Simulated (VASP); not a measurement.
Input for VASP

File POSCAR:
```
MnSb
1
    2.0650000000    -3.5766850000     0.0000000000
    2.0650000000     3.5766850000     0.0000000000
    0.0000000000     0.0000000000     5.7900000000
Mn Sb
2 2
Direct
  0.0000000000   0.0000000000   0.5000000000
  0.0000000000   0.0000000000   0.0000000000
  0.3333330000   0.6666670000   0.2500000000
  0.6666670000   0.3333330000   0.7500000000
```

KPOINTS:
```
Automatic mesh
0
Gamma
2 2 1
0 0 0
```

### INCAR
```
SYSTEM = MnSb
PREC = Accurate
ENCUT = 400
EDIFF = 1E-6
NELM = 100
ALGO = Normal
LREAL = .FALSE.
LASPH = .TRUE.
ISMEAR = 0
SIGMA = 0.001
GGA = PE
LMAXMIX = 4
ISPIN = 2
MAGMOM = 3.6 3.6 0.0 0.0
LORBIT = 10
LWAVE = .FALSE.
LCHARG = .FALSE.
ISIF = 2
```

POTCAR, in this order: Mn_pv Sb (PBE.64 set). Program: vasp_std.

The resulting files:

File standard output:
```
 POSCAR found type information on POSCAR MnSb
 POSCAR found :  2 types and       4 ions
 Reading from existing POTCAR
 Reading from existing POTCAR
 LDA part: xc-table for (Slater+PW92), standard interpolation
 POSCAR, INCAR and KPOINTS ok, starting setup
 WAVECAR not read
 entering main loop
       N       E                     dE             d eps       ncg     rms          rms(c)
DAV:   1     0.265371005179E+03    0.26537E+03   -0.17232E+04   240   0.114E+03
DAV:   2    -0.141439461990E+02   -0.27951E+03   -0.26773E+03   222   0.338E+02
DAV:   3    -0.284064018957E+02   -0.14262E+02   -0.13882E+02   248   0.844E+01
DAV:   4    -0.286993464148E+02   -0.29294E+00   -0.29245E+00   260   0.121E+01
DAV:   5    -0.287050756531E+02   -0.57292E-02   -0.57283E-02   236   0.191E+00    0.158E+01
DAV:   6    -0.305362677988E+02   -0.18312E+01   -0.61986E+01   234   0.561E+01    0.228E+01
DAV:   7    -0.267843046648E+02    0.37520E+01   -0.15747E+01   220   0.347E+01    0.589E+00
DAV:   8    -0.268497637097E+02   -0.65459E-01   -0.66562E-01   226   0.481E+00    0.259E+00
DAV:   9    -0.268294732035E+02    0.20291E-01   -0.14192E-01   236   0.203E+00    0.124E+00
DAV:  10    -0.268394766490E+02   -0.10003E-01   -0.14811E-02   224   0.933E-01    0.636E-01
DAV:  11    -0.268391812135E+02    0.29544E-03   -0.54345E-03   240   0.527E-01    0.226E-01
DAV:  12    -0.268392360742E+02   -0.54861E-04   -0.45543E-04   230   0.125E-01    0.116E-01
DAV:  13    -0.268393362265E+02   -0.10015E-03   -0.84536E-05   238   0.636E-02    0.385E-02
DAV:  14    -0.268393265036E+02    0.97228E-05   -0.38758E-05   244   0.500E-02    0.729E-03
DAV:  15    -0.268393239957E+02    0.25080E-05   -0.29779E-06   184   0.945E-03    0.366E-03
DAV:  16    -0.268393230629E+02    0.93277E-06   -0.97220E-07   140   0.530E-03
   1 F= -.26839323E+02 E0= -.26839323E+02  d E =0.000000E+00  mag=     6.5000
```

File OUTCAR:
```
------------------------ aborting loop because EDIFF is reached ----------------------------------------
  FORCE on cell =-STRESS in cart. coord.  units (eV):
  Direction    XX          YY          ZZ          XY          YZ          ZX
  --------------------------------------------------------------------------------------
  Total       -3.1832176     -3.1832178     -3.4886781      0.0000000      0.0000000      0.0000000
  in kB      -59.6303841    -59.6303868    -65.3524944      0.0000000      0.0000000      0.0000000
  external PRESSURE =     -61.5377551 kB  Pullay stress =       0.0000000 kB
  volume of cell :       85.53
      direct lattice vectors                 reciprocal lattice vectors
     2.065000000 -3.576685000  0.000000000     0.242130751 -0.139794251  0.000000000
     2.065000000  3.576685000  0.000000000     0.242130751  0.139794251  0.000000000
     0.000000000  0.000000000  5.790000000     0.000000000  0.000000000  0.172711572
 POSITION                                       TOTAL-FORCE (eV/Angst)
 -----------------------------------------------------------------------------------
      0.00000      0.00000      2.89500         0.000000      0.000000     -0.000000
      0.00000      0.00000      0.00000         0.000000      0.000000     -0.000000
      2.06500      1.19223      1.44750         0.000000      0.000000      0.000000
      2.06500     -1.19223      4.34250        -0.000000     -0.000000      0.000000
 -----------------------------------------------------------------------------------
    total drift:                                0.000000      0.000000      0.000000
  FREE ENERGIE OF THE ION-ELECTRON SYSTEM (eV)
  ---------------------------------------------------
  free  energy   TOTEN  =       -26.8393230629 eV

  energy  without entropy=      -26.8393230629  energy(sigma->0) =      -26.83932306

 total charge

# of ion       s       p       d       tot
------------------------------------------
    1        0.262   6.201   5.069  11.533
    2        0.262   6.201   5.069  11.533
    3        1.157   1.222   0.044   2.423
    4        1.157   1.222   0.044   2.423
--------------------------------------------------
tot          2.837  14.847  10.228  27.912

 magnetization (x)

# of ion       s       p       d       tot
------------------------------------------
    1        0.026   0.023   3.281   3.330
    2        0.026   0.023   3.281   3.330
    3        0.025  -0.120  -0.001  -0.096
    4        0.025  -0.120  -0.001  -0.096
--------------------------------------------------
tot          0.102  -0.194   6.560   6.468
```
(Selected blocks of OUTCAR.)

Problem. Read input and log: which fault does this run have?
A) a metal was run with a tiny SIGMA on a coarse mesh
B) fractional coordinates stand under the word Cartesian
C) a line-mode KPOINTS file was used for a self-consistent run
D) LEPSILON was set with a meta-GGA

Solution. A, a metal was run with a tiny SIGMA on a coarse mesh. The run ends without an error. Against the sound run, the energy per atom (σ→0) drops by 0.127 eV/atom; the pressure falls by 2.48 GPa; the cell moment falls by 0.08 μB.

To mend it, set ISMEAR = 1, set SIGMA = 0.1, correct KPOINTS.
### KPOINTS
```
Automatic mesh
0
Gamma
7 7 4
0 0 0
```
The mended run (PBE GGA, plane waves, VASP's PBE PAW potentials (set 64)) converges, and its OSZICAR ends with
```
   1 F= -.26333063E+02 E0= -.26332685E+02  d E =-.113514E-02  mag=     6.5796
```

The compound is MnSb in the NiAs type structure. The cell was not relaxed at this level.
